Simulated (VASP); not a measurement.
All values below come from LDA (Ceperley-Alder, Perdew-Zunger), VASP's LDA PAW potentials (set 64) (plane waves; VASP).

A VASP calculation is set up with these files.

**KPOINTS**
```
Automatic
0
G
 8 8 4
```

**POSCAR**
```
SiC
1
    1.5288727672    -2.6480850727     0.0000000000
    1.5288727672     2.6480850727    -0.0000000000
    0.0000000000    -0.0000000000     5.0217210330
Si C
2 2
Direct
  0.6666670000   0.3333330000   0.4995978560
  0.3333330000   0.6666670000   0.9995978560
  0.6666670000   0.3333330000   0.8754021440
  0.3333330000   0.6666670000   0.3754021440
```

INCAR:
```
ENCUT = 520
LREAL = .False.   # projection in real space or not
PREC = Accurate
IBRION = 2   # conjugate gradients
LCHARG = .False.
ALGO = Normal   # blocked Davidson
LASPH = .True.   # aspherical one-centre terms
NSW = 60   # most ionic steps
ISMEAR = 0
SYSTEM = SiC
EDIFFG = -0.02
NELM = 100
ISIF = 3
SIGMA = 0.05   # width (eV)
LWAVE = .False.
EDIFF = 1E-6   # SCF stop (eV)
```

POTCAR, in this order: Si C (LDA.64 set). Program: vasp_std.

**Question.** Estimate the energy per atom (σ→0), volume per atom.

**Answer.** 
```
Property                        Value
---------------------  --------------
energy per atom (σ→0)  -8.319 eV/atom
volume per atom         10.16 Å³/atom
```

### OSZICAR
```
...
DAV:  13    -0.332753421310E+02    0.40277E-07   -0.92443E-07   504   0.610E-03
   1 F= -.33275342E+02 E0= -.33275342E+02  d E =-.332753E+02
       N       E                     dE             d eps       ncg     rms          rms(c)
DAV:   1    -0.332754126219E+02   -0.70451E-04   -0.39877E-03   868   0.533E-01    0.483E-02
DAV:   2    -0.332753665572E+02    0.46065E-04   -0.15260E-04   900   0.112E-01    0.243E-02
DAV:   3    -0.332753411256E+02    0.25432E-04   -0.49231E-05   912   0.592E-02    0.420E-03
DAV:   4    -0.332753413977E+02   -0.27216E-06   -0.64230E-06   792   0.188E-02
   2 F= -.33275341E+02 E0= -.33275341E+02  d E =0.733252E-06
```

The compound is SiC in the wurtzite structure, the rare 2H polytype. This run relaxes it. Symmetry was kept, so distortions that lower it aren't found. The start is the result of an earlier pass.
